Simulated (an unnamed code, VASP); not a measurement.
# GaP (honeycomb GaP monolayer) in two plane-wave programs, part 2 of 2

One calculation is typed for both programs; each brings its own data sets. How far apart do they land? Of the first pair: The structure shown is the start of the unnamed-code relaxation below; VASP solves that cell, so the two are compared at the walk's first step.

VASP 6.6.1 and the unnamed code.

So far: The structure; the unnamed code: relaxation, PBE with D3(BJ); VASP: single point, PBE with D3(BJ), start cell, pair 1.

### Step 3. VASP: single point, PBE with D3(BJ), start cell, pair 1 (continued)

Level of this step: PBE with D3(BJ); plane waves and PAW (P, Ga_d) (VASP).

Numbers of over 12 decimals in the logs are rounded to 6 here.

OUTCAR, selected parts (step 3):

```text
ion  position               nearest neighbor table
   1  0.667  0.333  0.494-   2 2.29   2 2.29   2 2.29
   2  0.333  0.667  0.506-   1 2.29   1 2.29   1 2.29

  LATTYP: Found a hexagonal cell.
 ALAT       =     3.9000000000
 C/A-ratio  =     8.1538461538

 Subroutine GETGRP returns: Found  6 space group operations
 (whereof  6 operations were pure point group operations)

The static configuration has the point symmetry C_3v.

 Found     19 irreducible k-points:

   k-points           NKPTS =     19   k-points in BZ     NKDIM =     19   number of bands    NBANDS=     15

   dimension x,y,z NGX =    28 NGY =   28 NGZ =  210
   dimension x,y,z NGXF=    56 NGYF=   56 NGZF=  420

   ENCUT  =  400.0 eV  29.40 Ry    5.42 a.u.   6.36  6.36 51.86*2*pi/ulx,y,z

   NELECT =      18.0000    total number of electrons

 k-points in reciprocal lattice and weights: Automatic mesh
   0.00000000  0.00000000  0.00000000       0.007
   0.08333333  0.00000000  0.00000000       0.042
   0.16666667  0.00000000  0.00000000       0.042
   0.25000000  0.00000000  0.00000000       0.042
   0.33333333  0.00000000  0.00000000       0.042
   0.41666667  0.00000000  0.00000000       0.042
   0.50000000  0.00000000  0.00000000       0.021
   0.08333333  0.08333333  0.00000000       0.042
   0.16666667  0.08333333  0.00000000       0.083
[...]
0.33333333  0.25000000  0.00000000       0.083
   0.33333333  0.33333333  0.00000000       0.014

 dipolmoment           0.000000      0.000000     -0.058359 electrons x Angstroem

 average (electrostatic) potential at core
       1 -92.0093       2 -74.3329

 E-fermi :  -3.5586

 k-point     1 :       0.0000    0.0000    0.0000
  band No.  band energies     occupation
    ...
      5     -18.7487      2.00000
      6     -15.3806      2.00000
      7      -6.6856      2.00000
      8      -4.8535      2.00000
      9      -4.8535      2.00000
     10      -2.7568      0.00000
     11      -0.6332      0.00000
     12       0.4487      0.00000
     13       0.4487      0.00000
     14       0.5823      0.00000
    ...

 k-point     2 :       0.0833    0.0000    0.0000
  band No.  band energies     occupation
    ...
      5     -18.7474      2.00000
      6     -15.3098      2.00000
      7      -6.6604      2.00000
      8      -5.5283      2.00000
      9      -4.9904      2.00000
     10      -2.1735      0.00000
     11      -0.5507      0.00000
     12       0.3868      0.00000
     13       0.6743      0.00000
     14       0.7336      0.00000
    ...

 k-point     3 :       0.1667    0.0000    0.0000
  band No.  band energies     occupation
    ...
      5     -18.7433      2.00000
      6     -15.1001      2.00000
      7      -7.0778      2.00000
      8      -6.1430      2.00000
      9      -5.3180      2.00000
     10      -1.6007      0.00000
     11      -0.4523      0.00000
     12       0.6923      0.00000
     13       0.9542      0.00000
     14       1.2008      0.00000
    ...

 Edisp (eV)   -0.25542

  Total      -0.45842    -0.45842    -0.06615    -0.00000     0.00000     0.00000
  in kB      -1.75344    -1.75344    -0.25300    -0.00000     0.00000     0.00000
  external pressure =       -1.25 kB  Pullay stress =        0.00 kB

  energy-cutoff  :      400.00
  volume of cell :      418.88
      direct lattice vectors                 reciprocal lattice vectors
     3.900000000  0.000000000  0.000000000     0.256410256  0.148038534  0.000000000
    -1.950000000  3.377499000  0.000000000     0.000000000  0.296077068  0.000000000
     0.000000000  0.000000000 31.800000000     0.000000000  0.000000000  0.031446541

 POSITION                                       TOTAL-FORCE (eV/Angst)
 -----------------------------------------------------------------------------------
      1.95000      1.12583     15.70000        -0.000000      0.000000      0.026398
      0.00000      2.25167     16.10000         0.000000      0.000000     -0.026398
 -----------------------------------------------------------------------------------
    total drift:                               -0.000003      0.000000     -0.001057

  FREE ENERGIE OF THE ION-ELECTRON SYSTEM (eV)
  ---------------------------------------------------
  free  energy   TOTEN  =        -8.5168529909 eV

  energy  without entropy=       -8.5168529881  energy(sigma->0) =       -8.51685299

 vacuum level on the upper side and lower side of the slab         0.529         1.331

 total charge
# of ion       s       p       d       tot
------------------------------------------
    1        1.031   1.495   0.000   2.525
    2        0.906   0.782   9.993  11.681
--------------------------------------------------
tot          1.936   2.276   9.993  14.206

[... 3 further parts left out ...]
```

### Step 4. Side by side

Known differences besides the potentials themselves: the unnamed code cuts the interaction across the vacuum, VASP repeats the sheet with a dipole correction (LDIPOL); the cutoff is 420 eV in the unnamed code and 400 eV in VASP. Total energies have different zeros and are not compared.

The largest component of a force difference here is 5 meV/Å. Where the cell holds vacuum, a pressure given here is an average over it and none of the material.

### Step 5. The unnamed code: relaxation, PBE with D3(BJ)

This run makes the geometry at which the two programs are then compared.

The structure compared here is the end of the unnamed-code relaxation.

This is the run of step 2 again, met here at its other cell.

### Step 6. VASP: single point, PBE with D3(BJ), relaxed cell, pair 2

The same cell, functional, mesh and smearing now go to VASP, with its own data sets.

INCAR

```
SYSTEM = GaP
PREC = Accurate
ENCUT = 400
EDIFF = 1E-06
NELM = 120
ISMEAR = -1
SIGMA = 0.05
LREAL = .FALSE.
ALGO = Normal
GGA = PE
IVDW = 12
NBANDS = 15
LORBIT = 11
LWAVE = .FALSE.
LCHARG = .FALSE.
ISIF = 2
LDIPOL = .TRUE.
IDIPOL = 3
DIPOL = 0.5 0.5 0.5
LVHAR = .TRUE.
LASPH = .TRUE.
GGA_COMPAT = .FALSE.
EFERMI = MIDGAP
NELMDL = -8
```

POSCAR

```
GaP
1.0
    3.8807940296      0.0000000000      0.0000000000
   -1.9403970148      3.3608662165      0.0000000000
    0.0000000000      0.0000000000     31.7999999994
P Ga
1 1
Direct
    0.6666666667      0.3333333333      0.4937459531
    0.3333333334      0.6666666666      0.5062540469
```

KPOINTS

```
Automatic mesh
0
Gamma
12 12 1
0 0 0
```

Potentials, in the order of the species: P and Ga_d (PBE family, release 64).

Command:

```sh
$ mpirun -np 1 vasp_std
```

Output:

```text
[... set-up lines as in an earlier step ...]
 entering main loop
       N       E                     dE             d eps       ncg     rms          rms(c)
DAV:   1     0.728629893288E+02    0.72863E+02   -0.62450E+03   722   0.679E+02
DAV:   2    -0.723925026676E+00   -0.73587E+02   -0.69916E+02   726   0.161E+02
DAV:   3    -0.841898450951E+01   -0.76951E+01   -0.76529E+01   709   0.513E+01
DAV:   4    -0.875858335558E+01   -0.33960E+00   -0.33922E+00   841   0.118E+01
[...]
DAV:  24    -0.826061835839E+01   -0.17268E-05   -0.40663E-08   614   0.113E-03    0.491E-04
DAV:  25    -0.826062010485E+01   -0.17465E-05   -0.56804E-08   509   0.138E-03    0.335E-04
DAV:  26    -0.826062018476E+01   -0.79906E-07   -0.38838E-09   600   0.639E-04
   1 F= -.85189967E+01 E0= -.85189967E+01  d E =-.906085E-09
```

Parts of OUTCAR (step 6):

```text
 Edisp (eV)   -0.25838

  Total      -0.07347    -0.07347    -0.05525     0.00000    -0.00000     0.00000
  in kB      -0.28382    -0.28382    -0.21341     0.00000    -0.00000     0.00000
  external pressure =       -0.26 kB  Pullay stress =        0.00 kB

 POSITION                                       TOTAL-FORCE (eV/Angst)
 -----------------------------------------------------------------------------------
      1.94040      1.12029     15.70112        -0.000000      0.000000     -0.001074
      0.00000      2.24058     16.09888         0.000000     -0.000000      0.001074
 -----------------------------------------------------------------------------------
    total drift:                               -0.000002      0.000001     -0.001156

  FREE ENERGIE OF THE ION-ELECTRON SYSTEM (eV)
  ---------------------------------------------------
  free  energy   TOTEN  =        -8.5189967146 eV

  energy  without entropy=       -8.5189967137  energy(sigma->0) =       -8.51899671

[... 1 part as in an earlier step ...]

[... 2 further parts left out ...]
[key lines of the parts left out:]
E-fermi :  -3.4912
```

### Step 7. Side by side

Compared:

```tsv
quantity	unnamed code	VASP	difference
gap on the k mesh (eV)	1.763	1.774	-0.011
```

The largest component of a force difference here is 5 meV/Å. A gap on the mesh is an upper bound, since the band edges may lie between its points. Where the cell holds vacuum, a pressure given here is an average over it and none of the material.

### Step 8. What came out

| Item | Value |
| --- | --- |
| r.m.s. force difference (single point, PBE with D3(BJ), start cell, pair 1) | 2.9 meV/Å |
| difference in gap on the k mesh (single point, PBE with D3(BJ), relaxed cell, pair 2) | -0.011 eV |

In words: The r.m.s. force difference is 2.9 meV/Å (single point, PBE with D3(BJ), start cell, pair 1), within the 12 meV/Å picked in this series as the mark of a large difference. Such differences can come from data sets, numerical settings and the points named under the comparisons, not from the functional's error against experiment.

[Lines on the potential files, build, host, timing and source positions are cut from VASP's logs without a mark.]

[Logs are printed without paths, hosts, clocks, repeated set-up lines and the standing remarks that a program may print on its own settings, such as how far it seeks lower states.]

[Hosts, paths, dates, database ids (printed as entryN), source tags and the programs' standing remarks are cut or masked in the printed files.]

[VASP runs that did not converge can be left out without a line of their own.]
